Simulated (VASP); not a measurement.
Output of a VASP run:

### OSZICAR
```
       N       E                     dE             d eps       ncg     rms          rms(c)
DAV:   1     0.162092506228E+03    0.16209E+03   -0.91124E+03  2016   0.143E+03
DAV:   2    -0.153309131517E+02   -0.17742E+03   -0.16929E+03  2352   0.536E+02
DAV:   3    -0.257802984127E+02   -0.10449E+02   -0.10125E+02  3016   0.107E+02
DAV:   4    -0.263791500431E+02   -0.59885E+00   -0.59676E+00  3004   0.238E+01
DAV:   5    -0.264125089403E+02   -0.33359E-01   -0.33342E-01  3264   0.485E+00    0.135E+01
DAV:   6    -0.228010708484E+02    0.36114E+01   -0.19071E+01  3284   0.402E+01    0.404E+00
DAV:   7    -0.226601036793E+02    0.14097E+00   -0.76622E-01  3128   0.986E+00    0.253E+00
DAV:   8    -0.226471274416E+02    0.12976E-01   -0.11145E-01  3136   0.359E+00    0.738E-01
DAV:   9    -0.226449281515E+02    0.21993E-02   -0.16411E-02  3032   0.130E+00    0.358E-01
DAV:  10    -0.226449878710E+02   -0.59720E-04   -0.10957E-03  2928   0.398E-01    0.868E-02
DAV:  11    -0.226449521552E+02    0.35716E-04   -0.22879E-04  3008   0.124E-01    0.195E-02
DAV:  12    -0.226449523723E+02   -0.21705E-06   -0.12639E-05  2980   0.384E-02    0.767E-03
DAV:  13    -0.226449520981E+02    0.27421E-06   -0.77114E-07  1780   0.153E-02
   1 F= -.22644952E+02 E0= -.22645146E+02  d E =-.226450E+02
```

File OUTCAR:
```
------------------------ aborting loop because EDIFF is reached ----------------------------------------
  FORCE on cell =-STRESS in cart. coord.  units (eV):
  Direction    XX          YY          ZZ          XY          YZ          ZX
  --------------------------------------------------------------------------------------
  Total       -0.0112410     -0.0112410     -0.0112410     -0.0000000      0.0000000      0.0000000
  in kB       -0.8302016     -0.8302016     -0.8302016     -0.0000000      0.0000000      0.0000000
  external PRESSURE =      -0.8302016 kB  Pullay stress =       0.0000000 kB
  volume of cell :       21.69
      direct lattice vectors                 reciprocal lattice vectors
     0.000000000  2.213609310  2.213609310    -0.225875450  0.225875450  0.225875450
     2.213609310  0.000000000  2.213609310     0.225875450 -0.225875450  0.225875450
     2.213609310  2.213609310  0.000000000     0.225875450  0.225875450 -0.225875450
  FREE ENERGIE OF THE ION-ELECTRON SYSTEM (eV)
  ---------------------------------------------------
  free  energy   TOTEN  =       -22.6449520981 eV

  energy  without entropy=      -22.6455330704  energy(sigma->0) =      -22.64514576

 reached required accuracy - stopping structural energy minimisation
```
(Selected blocks of OUTCAR.)

POSCAR:
```
NbC
1
    0.0000000000     2.2136093099     2.2136093099
    2.2136093099    -0.0000000000     2.2136093099
    2.2136093099     2.2136093099     0.0000000000
Nb C
1 1
Direct
  0.0000000000   0.0000000000   1.0000000000
  0.5000000000   0.5000000000   0.5000000000
```

Problem. Reconstruct the remaining input files.

Solution. One answer among several that fit: the input of the run itself, LDA (Ceperley-Alder, Perdew-Zunger), plane waves, VASP's LDA PAW potentials (set 64).

### INCAR
```
# general
SYSTEM   =  NbC
PREC     =  Accurate
ENCUT    =  520
LREAL    =  F
LASPH    =  T

# electronic loop
EDIFF    =  1E-6
NELM     =  100
ALGO     =  Normal
LMAXMIX  =  4

# smearing
ISMEAR   =  1
SIGMA    =  0.1

# ions
IBRION   =  2
NSW      =  60
ISIF     =  3
EDIFFG   =  -0.01

# output
LWAVE    =  F
LCHARG   =  F
```

KPOINTS:
```
Automatic mesh
0
gamma
 13 13 13
```

POTCAR, in this order: Nb_sv C (LDA.64 set). Program: vasp_std.

The compound is NbC in the rock salt structure. It was relaxed first. The start is the result of an earlier pass. The electron count is odd and the run is not spin-polarised, which forces a metal.
